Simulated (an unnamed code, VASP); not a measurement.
# ZrSeS (1T-ZrSSe 4 layers, AA) in two plane-wave programs, part 2 of 2

Wanted: the spread between two codes on one cell, functional and k mesh. The cell is taken from a series of runs on this material, whose earlier steps may have relaxed, scaled, displaced or heated it; both programs get it as it stands.

VASP 6.6.1 and the unnamed code.

So far: Starting point; the unnamed code: single point, PBE with D3(BJ).

**3. VASP: single point, PBE with D3(BJ)**

Level of this step: PBE with D3(BJ); plane waves and PAW (Se, Zr_sv, S) (VASP).

The same cell, functional, mesh and smearing now go to VASP, with its own data sets.

Lines of VASP's logs that name or quote its potential files are left out.

Contents of INCAR:

```
SYSTEM = ZrSeS
PREC = Accurate
ENCUT = 400
EDIFF = 1E-06
NELM = 120
ISMEAR = -1
SIGMA = 0.02585
LREAL = .FALSE.
ALGO = Normal
GGA = PE
IVDW = 12
NBANDS = 60
LASPH = .TRUE.
LORBIT = 11
LWAVE = .FALSE.
LCHARG = .FALSE.
ISIF = 2
LDIPOL = .TRUE.
IDIPOL = 3
DIPOL = 0.5 0.5 0.501
LVHAR = .TRUE.
GGA_COMPAT = .FALSE.
EFERMI = MIDGAP
NELMDL = -8
KPAR = 2
```

Contents of POSCAR:

```
ZrSeS
1.0
    3.6895350999      0.0000000000      0.0000000000
   -1.8447675500      3.1952311247      0.0000000000
    0.0000000000      0.0000000000     38.7410570441
Se Zr S
4 4 4
Direct
    0.6666666667      0.3333333333      0.2323116788
    0.6666666667      0.3333333333      0.3846724259
    0.6666666667      0.3333333333      0.5366510490
    0.6666666667      0.3333333333      0.6888310000
    0.0000000000      1.0000000000      0.2749421357
    0.0000000000      1.0000000000      0.4271538095
    0.0000000000      1.0000000000      0.5791281567
    0.0000000000      1.0000000000      0.7313521044
    0.3333333334      0.6666666666      0.3112095316
    0.3333333334      0.6666666666      0.4634324572
    0.3333333334      0.6666666666      0.6154091632
    0.3333333334      0.6666666666      0.7676883212
```

Contents of KPOINTS:

```
Automatic mesh
0
Gamma
12 12 1
0 0 0
```

Potentials, in the order of the species: Se, Zr_sv and S (PBE family, release 64).

Run with:

```bash
> mpirun -np 2 vasp_std
```

Numbers of over 12 decimals in the logs are rounded to 6 here.

The log of the run:

```text
[banner, memory and clock lines left out]
running    2 mpi-ranks, on    1 nodes
 distrk:  each k-point on    1 cores,    2 groups
 distr:  one band on    1 cores,    1 groups

 POSCAR found type information on POSCAR SeZrS
 POSCAR found :  3 types and      12 ions
 LDA part: xc-table for (Slater+PW92), standard interpolation
 POSCAR, INCAR and KPOINTS ok, starting setup
 FFT: planning ... GRIDC
 FFT: planning ... GRID_SOFT
 FFT: planning ... GRID
 WAVECAR not read
 entering main loop
       N       E                     dE             d eps       ncg     rms          rms(c)
DAV:   1     0.783522028797E+03    0.78352E+03   -0.39150E+04  2552   0.113E+03
DAV:   2    -0.366886840133E+01   -0.78719E+03   -0.76355E+03  2900   0.322E+02
DAV:   3    -0.815254991728E+02   -0.77857E+02   -0.76665E+02  3152   0.869E+01
DAV:   4    -0.886821777400E+02   -0.71567E+01   -0.71406E+01  3928   0.235E+01
DAV:   5    -0.890405621145E+02   -0.35838E+00   -0.35829E+00  3392   0.442E+00
DAV:   6    -0.890473217744E+02   -0.67597E-02   -0.67592E-02  3496   0.746E-01
DAV:   7    -0.890477101227E+02   -0.38835E-03   -0.38834E-03  3484   0.149E-01
DAV:   8    -0.890477230965E+02   -0.12974E-04   -0.12974E-04  3296   0.293E-02    0.298E+01
DAV:   9    -0.820254905313E+02    0.70222E+01   -0.25267E+01  2500   0.166E+01    0.140E+01
DAV:  10    -0.818402117388E+02    0.18528E+00   -0.37105E+00  3152   0.713E+00    0.521E+00
DAV:  11    -0.829638861974E+02   -0.11237E+01   -0.43059E+00  3208   0.908E+00    0.479E+00
DAV:  12    -0.843533264785E+02   -0.13894E+01   -0.37024E+01  3372   0.109E+01    0.661E+00
DAV:  13    -0.821382636954E+02    0.22151E+01   -0.77373E+00  2864   0.534E+00    0.235E+00
DAV:  14    -0.819802795949E+02    0.15798E+00   -0.34366E-01  2796   0.229E+00    0.164E+00
[...]
DAV:  51    -0.818710360491E+02    0.53776E-04   -0.56436E-06  2692   0.440E-02    0.260E-02
DAV:  52    -0.818709196229E+02    0.11643E-03   -0.49414E-05  2920   0.118E-01    0.147E-02
DAV:  53    -0.818708960524E+02    0.23570E-04   -0.47950E-05  2480   0.386E-02    0.118E-02
DAV:  54    -0.818708099404E+02    0.86112E-04   -0.26684E-04  3512   0.298E-01    0.615E-02
DAV:  55    -0.818708304799E+02   -0.20539E-04   -0.21035E-04  2424   0.307E-02    0.599E-02
DAV:  56    -0.818708295775E+02    0.90236E-06   -0.10075E-05  2720   0.130E-02    0.562E-02
DAV:  57    -0.818708278245E+02    0.17530E-05   -0.90112E-07  1268   0.569E-03    0.542E-02
DAV:  58    -0.818708269914E+02    0.83308E-06   -0.45262E-07  1144   0.303E-03
   1 F= -.86082307E+02 E0= -.86082305E+02  d E =-.341863E-05
```

From OUTCAR (step 3):

```text
ion  position               nearest neighbor table
   1  0.667  0.333  0.232-   5 2.70   5 2.70   5 2.70
   2  0.667  0.333  0.385-   6 2.69   6 2.69   6 2.69
   3  0.667  0.333  0.537-   7 2.69   7 2.69   7 2.69
   4  0.667  0.333  0.689-   8 2.69   8 2.69   8 2.69
   5  0.000  0.000  0.275-   9 2.55   9 2.55   9 2.55   1 2.70   1 2.70   1 2.70
   6  0.000  0.000  0.427-  10 2.55  10 2.55  10 2.55   2 2.69   2 2.69   2 2.69
   7  0.000  0.000  0.579-  11 2.55  11 2.55  11 2.55   3 2.69   3 2.69   3 2.69
   8  0.000  0.000  0.731-  12 2.55  12 2.55  12 2.55   4 2.69   4 2.69   4 2.69
   9  0.333  0.667  0.311-   5 2.55   5 2.55   5 2.55
  10  0.333  0.667  0.463-   6 2.55   6 2.55   6 2.55
  11  0.333  0.667  0.615-   7 2.55   7 2.55   7 2.55
  12  0.333  0.667  0.768-   8 2.55   8 2.55   8 2.55

  LATTYP: Found a hexagonal cell.
 ALAT       =     3.6895350999
 C/A-ratio  =    10.5002543668

 Subroutine GETGRP returns: Found  6 space group operations
 (whereof  6 operations were pure point group operations)

The static configuration has the point symmetry C_3v.

 Found     19 irreducible k-points:

   k-points           NKPTS =     19   k-points in BZ     NKDIM =     19   number of bands    NBANDS=     60

   dimension x,y,z NGX =    24 NGY =   24 NGZ =  256
   dimension x,y,z NGXF=    48 NGYF=   48 NGZF=  512

   ENCUT  =  400.0 eV  29.40 Ry    5.42 a.u.   6.02  6.02 63.18*2*pi/ulx,y,z

   NELECT =      96.0000    total number of electrons

 k-points in reciprocal lattice and weights: Automatic mesh
   0.00000000  0.00000000  0.00000000       0.007
   0.08333333  0.00000000  0.00000000       0.042
   0.16666667 -0.00000000  0.00000000       0.042
   0.25000000  0.00000000  0.00000000       0.042
   0.33333333  0.00000000  0.00000000       0.042
   0.41666667  0.00000000  0.00000000       0.042
   0.50000000  0.00000000  0.00000000       0.021
   0.08333333  0.08333333  0.00000000       0.042
   0.16666667  0.08333333  0.00000000       0.083
[...]
0.33333333  0.25000000  0.00000000       0.083
   0.33333333  0.33333333  0.00000000       0.014

 dipolmoment           0.000000      0.000000     -0.002586 electrons x Angstroem

 average (electrostatic) potential at core
       1 -56.5403       2 -56.6309       3 -56.6411       4 -56.6446       5 -83.4182
       6 -83.4336       7 -83.4412       8 -83.4604       9 -90.2039      10 -90.2218
      11 -90.2301      12 -90.1655

 E-fermi :   1.0490

 k-point     1 :       0.0000    0.0000    0.0000
  band No.  band energies     occupation
    ...
     44       0.7064      2.00000
     45       0.7799      1.99994
     46       0.7799      1.99994
     47       0.8288      1.99960
     48       0.8288      1.99960
     49       1.9959      0.00000
     50       1.9959      0.00000
     51       2.0137      0.00000
     52       2.0137      0.00000
     53       2.0267      0.00000
    ...

 k-point     2 :       0.0833    0.0000    0.0000
  band No.  band energies     occupation
    ...
     44       0.3855      2.00000
     45       0.4657      2.00000
     46       0.5464      2.00000
     47       0.5987      2.00000
     48       0.5990      2.00000
     49       2.0606      0.00000
     50       2.0839      0.00000
     51       2.1007      0.00000
     52       2.1223      0.00000
     53       2.2677      0.00000
    ...

 k-point     3 :       0.1667   -0.0000    0.0000
  band No.  band energies     occupation
    ...
     44       0.0749      2.00000
     45       0.1612      2.00000
     46       0.2175      2.00000
     47       0.2175      2.00000
     48       0.4871      2.00000
     49       1.9696      0.00000
     50       1.9783      0.00000
     51       1.9885      0.00000
     52       2.0106      0.00000
     53       2.7593      0.00000
    ...

 Edisp (eV)   -4.21148

  Total      -0.03286    -0.03286     0.00764     0.00000     0.00000     0.00000
  in kB      -0.11529    -0.11529     0.02681     0.00000     0.00000     0.00000
  external pressure =       -0.07 kB  Pullay stress =        0.00 kB

  energy-cutoff  :      400.00
  volume of cell :      456.72
      direct lattice vectors                 reciprocal lattice vectors
     3.689535100  0.000000000  0.000000000     0.271036858  0.156483203  0.000000000
    -1.844767550  3.195231125  0.000000000     0.000000000  0.312966406  0.000000000
     0.000000000  0.000000000 38.741057044     0.000000000  0.000000000  0.025812409

 POSITION                                       TOTAL-FORCE (eV/Angst)
 -----------------------------------------------------------------------------------
      1.84477      1.06508      9.00000         0.000000     -0.000000     -0.017736
      1.84477      1.06508     14.90262         0.000000     -0.000000     -0.017170
      1.84477      1.06508     20.79043         0.000000      0.000000     -0.016970
      1.84477      1.06508     26.68604         0.000000      0.000000     -0.016653
      0.00000      0.00000     10.65155        -0.000000      0.000000      0.007471
      0.00000      0.00000     16.54839        -0.000000      0.000000      0.007805
      0.00000      0.00000     22.43604        -0.000000      0.000000      0.008208
      0.00000      0.00000     28.33335        -0.000000      0.000000      0.007573
      0.00000      2.13015     12.05659         0.000000     -0.000000      0.008989
      0.00000      2.13015     17.95386        -0.000000      0.000000      0.008776
      0.00000      2.13015     23.84160        -0.000000      0.000000      0.008800
      0.00000      2.13015     29.74106         0.000000      0.000000      0.010907
 -----------------------------------------------------------------------------------
    total drift:                               -0.000002      0.000000      0.002714

  FREE ENERGIE OF THE ION-ELECTRON SYSTEM (eV)
  ---------------------------------------------------
  free  energy   TOTEN  =       -86.0823065226 eV

  energy  without entropy=      -86.0823031040  energy(sigma->0) =      -86.08230481

 vacuum level on the upper side and lower side of the slab         6.537         6.580

 total charge
# of ion       s       p       d       tot
------------------------------------------
    1        1.465   2.394   0.028   3.887
    2        1.467   2.394   0.030   3.891
    3        1.467   2.394   0.030   3.891
    4        1.467   2.394   0.030   3.891
    5        2.171   6.017   1.468   9.657
    6        2.171   6.017   1.473   9.661
    7        2.171   6.017   1.473   9.661
    8        2.172   6.017   1.465   9.654
    9        1.346   2.416   0.000   3.762
   10        1.346   2.416   0.000   3.761
   11        1.346   2.416   0.000   3.762
   12        1.344   2.420   0.000   3.763
--------------------------------------------------
tot         19.931  43.311   5.998  69.240

[... 3 further parts left out ...]
```

**4. Differences**

Known differences besides the potentials themselves: the data sets hold 136 valence electrons in the unnamed code (on its PAW soft_1 files) and 96 in VASP; the cutoff is 420 eV in the unnamed code and 400 eV in VASP. Total energies have different zeros and are not compared.

The two programs side by side:

| quantity | unnamed code | VASP | difference |
| --- | --- | --- | --- |
| gap on the k mesh (eV) | 0.460 | 0.455 | +0.005 |

A gap on the mesh is an upper bound, since the band edges may lie between its points. VASP's last cycles still show a density residual of 5e-03, so its state may not be settled. Where the cell holds vacuum, a pressure given here is an average over it and none of the material.

**5. Outcome**

```yaml
difference_in_gap_on_the_k_mesh_single_point_pbe_with_d3_bj: 0.0053 eV
```

In words: The difference in gap on the k mesh is 0.0053 eV (single point, PBE with D3(BJ)), within the 0.08 eV picked in this series as the mark of a large difference. The data sets hold unlike numbers of valence electrons (136 in the unnamed code and 96 in VASP), so part of the differences may come from the potentials. How closely two codes agree says nothing of how well the functional describes the real material.

[Lines on the potential files, build, host, timing and source positions are cut from VASP's logs without a mark.]

[Logs are printed without paths, hosts, clocks, repeated set-up lines and the standing remarks that a program may print on its own settings, such as how far it seeks lower states.]

[Hosts, paths, dates, database ids (printed as entryN), source tags and the programs' standing remarks are cut or masked in the printed files.]

[VASP runs that did not converge can be left out without a line of their own.]
